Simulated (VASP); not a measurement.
# MnF2 with LDA + U: from relaxation to properties, part 7 of 14

Aim: relax MnF2 with LDA + U, compute its properties on that cell and hold them against experiment. The start is a cell from a database of measured crystal structures.

VASP 6.6.1, plane waves and PAW; the level of theory is named at each step.

Still holding for the runs below: The magnetic order is the lowest of the few collinear ones that converged above; longer or canted patterns were not tried.

So far, gap on the k-mesh (eV): step 2 (magnetic order: ferromagnetic) 2.42; step 3 (magnetic order: antiferromagnetic within the cell) 3.45; step 6 (magnetic order: antiferromagnetic, q = (1/2, 1/2, 0)) 3.13; step 8 (relaxing cell and atoms (LDA + U)) 3.46. The relaxed cell has a = 4.803, c = 3.258 Å (conventional setting).

## Step 9: Second relaxation

Level of this step: LDA, DFT+U (Mn d 5 eV), spin-polarised from an antiferromagnetic start; plane waves and PAW (Mn_pv, F) (VASP).

A relaxation keeps the plane waves of the cell it began with, so it is repeated from the new cell, on a basis made for it.

The input, INCAR:

```
SYSTEM = MnF2
PREC = Accurate
ENCUT = 520
EDIFF = 1E-06
NELM = 100
ISMEAR = 0
SIGMA = 0.05
LREAL = .FALSE.
ALGO = Normal
GGA = CA
NBANDS = 36
ISPIN = 2
MAGMOM = 4.66 -4.66 -0.02 0.02 -0.02 0.02
LDAU = .TRUE.
LDAUTYPE = 2
LDAUL = 2 -1
LDAUU = 5 0
LDAUJ = 0 0
LDAUPRINT = 1
LASPH = .TRUE.
LMAXMIX = 4
LORBIT = 11
LWAVE = .FALSE.
LCHARG = .FALSE.
KPAR = 8
IBRION = 2
NSW = 60
ISIF = 3
EDIFFG = -0.01
```

The input, POSCAR:

```
MnF2
1.0
    4.8028259765      0.0000000000      0.0000000000
    0.0000000000      4.8028259765      0.0000000000
    0.0000000000      0.0000000000      3.2576199521
Mn F
2 4
Direct
    0.0000000000      0.0000000000      0.0000000000
    0.5000000000      0.5000000000      0.5000000000
    0.3044710830      0.3044710830      0.0000000000
    0.1955289170      0.8044710830      0.5000000000
    0.6955289170      0.6955289170      0.0000000000
    0.8044710830      0.1955289170      0.5000000000
```

The input, KPOINTS:

```
Automatic mesh
0
Gamma
5 5 7
0 0 0
```

The projector-augmented-wave data sets are Mn_pv and F (LDA family, release 64).

The run is started by

```sh
> mpirun -np 8 vasp_std
```

Output:

```text
[... set-up lines as in an earlier step ...]
 entering main loop
       N       E                     dE             d eps       ncg     rms          rms(c)
DAV:   1     0.699750058284E+03    0.69975E+03   -0.30757E+04  3504   0.171E+03
DAV:   2     0.276746758620E+02   -0.67208E+03   -0.63760E+03  3616   0.503E+02
DAV:   3    -0.382394435253E+02   -0.65914E+02   -0.65255E+02  3800   0.170E+02
DAV:   4    -0.395546724707E+02   -0.13152E+01   -0.13124E+01  3832   0.261E+01
DAV:   5    -0.395711451613E+02   -0.16473E-01   -0.16471E-01  3760   0.309E+00    0.224E+01
DAV:   6    -0.385999230249E+02    0.97122E+00   -0.19122E+01  3952   0.350E+01    0.172E+01
DAV:   7    -0.393971590181E+02   -0.79724E+00   -0.19843E+00  3824   0.150E+01    0.106E+01
DAV:   8    -0.380193167968E+02    0.13778E+01   -0.87616E-01  4276   0.103E+01    0.624E+00
DAV:   9    -0.398025110732E+02   -0.17832E+01   -0.21546E-01  3924   0.715E+00    0.100E+00
DAV:  10    -0.398009224450E+02    0.15886E-02   -0.66104E-02  3696   0.195E+00    0.324E-01
DAV:  11    -0.398037455364E+02   -0.28231E-02   -0.28843E-03  3804   0.384E-01    0.178E-01
DAV:  12    -0.398035925516E+02    0.15298E-03   -0.81032E-04  3772   0.181E-01    0.101E-01
DAV:  13    -0.398035891394E+02    0.34121E-05   -0.10188E-04  3744   0.894E-02    0.657E-02
DAV:  14    -0.398035744914E+02    0.14648E-04   -0.29330E-05  3880   0.378E-02    0.543E-02
DAV:  15    -0.398035768078E+02   -0.23164E-05   -0.87024E-06  3840   0.300E-02    0.119E-02
DAV:  16    -0.398035771804E+02   -0.37264E-06   -0.26264E-06  2916   0.130E-02
   1 F= -.39803577E+02 E0= -.39803577E+02  d E =-.398036E+02  mag=    -0.0000
 curvature:   0.00 expect dE= 0.000E+00 dE for cont linesearch  0.000E+00
 trial: gam= 0.00000 g(F)=  0.113E-05 g(S)=  0.320E-04 ort = 0.000E+00 (trialstep = 0.100E+01)
 search vector abs. value=  0.331E-04
 bond charge predicted
       N       E                     dE             d eps       ncg     rms          rms(c)
DAV:   1    -0.398039268339E+02   -0.35003E-03   -0.84216E-03  3492   0.794E-01    0.154E-01
DAV:   2    -0.398036231817E+02    0.30365E-03   -0.91886E-04  3528   0.232E-01    0.897E-02
DAV:   3    -0.398036097529E+02    0.13429E-04   -0.69783E-05  3744   0.914E-02    0.408E-02
DAV:   4    -0.398036021946E+02    0.75583E-05   -0.70266E-06  3616   0.215E-02    0.249E-02
DAV:   5    -0.398035993688E+02    0.28258E-05   -0.28190E-06  3360   0.139E-02    0.816E-03
DAV:   6    -0.398035994687E+02   -0.99867E-07   -0.35067E-07  1776   0.514E-03
   2 F= -.39803599E+02 E0= -.39803599E+02  d E =-.222883E-04  mag=    -0.0000
 trial-energy change:   -0.000022  1 .order   -0.000020   -0.000033   -0.000007
 step:   1.2607(harm=  1.2607)  dis= 0.00010  next Energy=   -39.803598 (dE=-0.209E-04)
 reached required accuracy - stopping structural energy minimisation
```

Run time: 19 s. Hardware: 8 MPI ranks of Intel Xeon 6975P-C (Granite Rapids), shared host; peak memory 2 GiB; 2.4 min of CPU time.

OUTCAR, selected parts (step 9):

```text
   ENCUT  =  520.0 eV  38.22 Ry    6.18 a.u.   8.93  8.93  6.06*2*pi/ulx,y,z

   NELECT =      54.0000    total number of electrons

atom =   1  type =  1  l = 2

 onsite density matrix

spin component  1

  0.9740  0.0000 -0.0218  0.0000  0.0000
  0.0000  0.9673  0.0000 -0.0190  0.0000
 -0.0218  0.0000  0.9611  0.0000 -0.0000
  0.0000 -0.0190  0.0000  0.9673  0.0000
  0.0000  0.0000 -0.0000  0.0000  0.9484

spin component  2

  0.0503  0.0000 -0.0277  0.0000 -0.0000
  0.0000  0.0410  0.0000 -0.0231  0.0000
 -0.0277  0.0000  0.0351  0.0000 -0.0000
  0.0000 -0.0231  0.0000  0.0410  0.0000
 -0.0000  0.0000 -0.0000  0.0000  0.0156

 occupancies and eigenvectors

  o =  0.0140  v =  0.0000  0.0000  0.0000  0.0000  0.0000 -0.6067 -0.0000 -0.7950  0.0000 -0.0000      0.0000  0.0000  0.0000  0.0000  0.0000  0.0000  0.0000  0.0000  0.0000  0.0000
  o =  0.0156  v =  0.0000  0.0000  0.0000  0.0000  0.0000 -0.0000  0.0000 -0.0000  0.0000  1.0000      0.0000  0.0000  0.0000  0.0000  0.0000  0.0000  0.0000  0.0000  0.0000  0.0000
  o =  0.0180  v =  0.0000  0.0000  0.0000  0.0000  0.0000  0.0000 -0.7071  0.0000 -0.7071  0.0000      0.0000  0.0000  0.0000  0.0000  0.0000  0.0000  0.0000  0.0000  0.0000  0.0000
  o =  0.0641  v =  0.0000  0.0000  0.0000  0.0000  0.0000  0.0000  0.7071  0.0000 -0.7071 -0.0000      0.0000  0.0000  0.0000  0.0000  0.0000  0.0000  0.0000  0.0000  0.0000  0.0000
  o =  0.0714  v =  0.0000  0.0000  0.0000  0.0000  0.0000 -0.7950 -0.0000  0.6067  0.0000 -0.0000      0.0000  0.0000  0.0000  0.0000  0.0000  0.0000  0.0000  0.0000  0.0000  0.0000
  o =  0.9449  v = -0.5980  0.0000 -0.8015  0.0000  0.0000  0.0000  0.0000  0.0000  0.0000  0.0000      0.0000  0.0000  0.0000  0.0000  0.0000  0.0000  0.0000  0.0000  0.0000  0.0000
  o =  0.9484  v =  0.0000 -0.7071  0.0000 -0.7071 -0.0000  0.0000  0.0000  0.0000  0.0000  0.0000      0.0000  0.0000  0.0000  0.0000  0.0000  0.0000  0.0000  0.0000  0.0000  0.0000
  o =  0.9484  v =  0.0000 -0.0000  0.0000  0.0000  1.0000  0.0000  0.0000  0.0000  0.0000  0.0000      0.0000  0.0000  0.0000  0.0000  0.0000  0.0000  0.0000  0.0000  0.0000  0.0000
  o =  0.9863  v =  0.0000  0.7071  0.0000 -0.7071  0.0000  0.0000  0.0000  0.0000  0.0000  0.0000      0.0000  0.0000  0.0000  0.0000  0.0000  0.0000  0.0000  0.0000  0.0000  0.0000
  o =  0.9902  v = -0.8015  0.0000  0.5980  0.0000 -0.0000  0.0000  0.0000  0.0000  0.0000  0.0000      0.0000  0.0000  0.0000  0.0000  0.0000  0.0000  0.0000  0.0000  0.0000  0.0000

atom =   2  type =  1  l = 2

 onsite density matrix

spin component  1

  0.0503  0.0000  0.0277  0.0000  0.0000
  0.0000  0.0410  0.0000  0.0231  0.0000
  0.0277  0.0000  0.0351  0.0000 -0.0000
  0.0000  0.0231  0.0000  0.0410  0.0000
  0.0000  0.0000 -0.0000  0.0000  0.0156

spin component  2

  0.9740  0.0000  0.0218  0.0000 -0.0000
  0.0000  0.9673  0.0000  0.0190  0.0000
  0.0218  0.0000  0.9611  0.0000  0.0000
  0.0000  0.0190  0.0000  0.9673  0.0000
 -0.0000  0.0000  0.0000  0.0000  0.9484

 occupancies and eigenvectors

  o =  0.0140  v = -0.6067 -0.0000  0.7950  0.0000  0.0000  0.0000  0.0000  0.0000  0.0000  0.0000      0.0000  0.0000  0.0000  0.0000  0.0000  0.0000  0.0000  0.0000  0.0000  0.0000
  o =  0.0156  v = -0.0000  0.0000  0.0000  0.0000 -1.0000  0.0000  0.0000  0.0000  0.0000  0.0000      0.0000  0.0000  0.0000  0.0000  0.0000  0.0000  0.0000  0.0000  0.0000  0.0000
  o =  0.0180  v =  0.0000 -0.7071  0.0000  0.7071 -0.0000  0.0000  0.0000  0.0000  0.0000  0.0000      0.0000  0.0000  0.0000  0.0000  0.0000  0.0000  0.0000  0.0000  0.0000  0.0000
  o =  0.0641  v =  0.0000 -0.7071  0.0000 -0.7071 -0.0000  0.0000  0.0000  0.0000  0.0000  0.0000      0.0000  0.0000  0.0000  0.0000  0.0000  0.0000  0.0000  0.0000  0.0000  0.0000
  o =  0.0714  v = -0.7950 -0.0000 -0.6067  0.0000  0.0000  0.0000  0.0000  0.0000  0.0000  0.0000      0.0000  0.0000  0.0000  0.0000  0.0000  0.0000  0.0000  0.0000  0.0000  0.0000
  o =  0.9449  v =  0.0000  0.0000  0.0000  0.0000  0.0000 -0.5980 -0.0000  0.8015  0.0000 -0.0000      0.0000  0.0000  0.0000  0.0000  0.0000  0.0000  0.0000  0.0000  0.0000  0.0000
  o =  0.9484  v =  0.0000  0.0000  0.0000  0.0000  0.0000  0.0000  0.7071  0.0000 -0.7071 -0.0000      0.0000  0.0000  0.0000  0.0000  0.0000  0.0000  0.0000  0.0000  0.0000  0.0000
  o =  0.9484  v =  0.0000  0.0000  0.0000  0.0000  0.0000 -0.0000  0.0000  0.0000  0.0000  1.0000      0.0000  0.0000  0.0000  0.0000  0.0000  0.0000  0.0000  0.0000  0.0000  0.0000
  o =  0.9863  v =  0.0000  0.0000  0.0000  0.0000  0.0000  0.0000 -0.7071  0.0000 -0.7071  0.0000      0.0000  0.0000  0.0000  0.0000  0.0000  0.0000  0.0000  0.0000  0.0000  0.0000
  o =  0.9902  v =  0.0000  0.0000  0.0000  0.0000  0.0000 -0.8015 -0.0000 -0.5980  0.0000 -0.0000      0.0000  0.0000  0.0000  0.0000  0.0000  0.0000  0.0000  0.0000  0.0000  0.0000

 E-fermi :   1.7276

 spin component 1
 k-point     1 :       0.0000    0.0000    0.0000
  band No.  band energies     occupation
    ...
     23      -0.5977      1.00000
     24      -0.3965      1.00000
     25      -0.0858      1.00000
     26       0.9773      1.00000
     27       1.4074      1.00000
     28       4.9087      0.00000
     29       7.0339      0.00000
     30       7.7454      0.00000
     31       7.8036      0.00000
     32       8.6573      0.00000
    ...

 k-point     2 :       0.2000    0.0000    0.0000
  band No.  band energies     occupation
    ...
     23      -0.5612      1.00000
     24      -0.3703      1.00000
     25      -0.0491      1.00000
     26       1.1063      1.00000
     27       1.4229      1.00000
     28       5.3814      0.00000
     29       7.0617      0.00000
     30       7.7356      0.00000
     31       7.7878      0.00000
     32       8.5889      0.00000
    ...

  Total        0.0099961      0.0099961     -0.0144288     -0.0000000      0.0000000      0.0000000
  in kB        0.2132755      0.2132755     -0.3078515     -0.0000000      0.0000000      0.0000000
  external PRESSURE =       0.0395665 kB  Pullay stress =       0.0000000 kB

 POSITION                                       TOTAL-FORCE (eV/Angst)
 -----------------------------------------------------------------------------------
      0.00000      0.00000      0.00000        -0.000000      0.000000     -0.000000
      2.40119      2.40119      1.62801        -0.000000      0.000000     -0.000000
      1.46210      1.46210      0.00000        -0.002538     -0.002538      0.000000
      0.93909      3.86329      1.62801         0.002538     -0.002538     -0.000000
      3.34027      3.34027      0.00000         0.002538      0.002538     -0.000000
      3.86329      0.93909      1.62801        -0.002538      0.002538     -0.000000
 -----------------------------------------------------------------------------------
    total drift:                                0.000000     -0.000000      0.000000

  FREE ENERGIE OF THE ION-ELECTRON SYSTEM (eV)
  ---------------------------------------------------
  free  energy   TOTEN  =       -39.8035994687 eV

  energy  without entropy=      -39.8035994687  energy(sigma->0) =      -39.80359947

 magnetization (x)
# of ion       s       p       d       tot
------------------------------------------
    1        0.015   0.014   4.625   4.654
    2       -0.015  -0.014  -4.625  -4.654
    3       -0.002  -0.017   0.000  -0.019
    4        0.002   0.017   0.000   0.019
    5       -0.002  -0.017   0.000  -0.019
    6        0.002   0.017   0.000   0.019
--------------------------------------------------
tot          0.000   0.000  -0.000  -0.000

[... 5 parts as in an earlier step ...]

[... 15 further parts left out ...]
```

CONTCAR:

```
MnF2
   1.00000000000000
     4.8023731950322741    0.0000000000000000    0.0000000000000000
    -0.0000000000000000    4.8023731950322741    0.0000000000000000
     0.0000000000000000    0.0000000000000000    3.2560256651039685
  Mn              F
     2     4
Direct
     0.0000000000000000    0.0000000000000000    0.0000000000000000
     0.5000000000000000    0.5000000000000000    0.5000000000000000
     0.3044539239846213    0.3044539239846213    0.0000000000000000
     0.1955460760153787    0.8044539239846213    0.5000000000000000
     0.6955460760153787    0.6955460760153787    0.0000000000000000
     0.8044539239846213    0.1955460760153787    0.5000000000000000
```

Little changed from the start: no atom moved by 0.005 Å and no cell edge by 0.1 %.

Numbers from this step:

- free energy (TOTEN): -39.80 eV
- Fermi energy: 1.728 eV
- pressure: 0.003957 GPa
- SCF cycles over all ionic steps: 22
- gap on the k-mesh: 3.460 eV
- least direct gap on the k-mesh: 3.501 eV

It ends with a largest force of 0.004 eV/Å and a pressure of 0.00 GPa. The volume moved by only 0.07 %, so the volume is settled.

(Part 7 of 14 ends here.)

[Lines on the potential files, build, host, timing and source positions are cut from VASP's logs without a mark.]

[Logs are printed without paths, hosts, clocks, repeated set-up lines and the standing remarks that a program may print on its own settings, such as how far it seeks lower states.]

[Hosts, paths, dates, database ids (printed as entryN), source tags and the programs' standing remarks are cut or masked in the printed files.]

[A measured line is paired with the nearest computed mode of its activity, which favours agreement.]

[In band tables of VASP the shares of atoms and orbitals are scaled to a sum of 1 inside the atoms' spheres.]
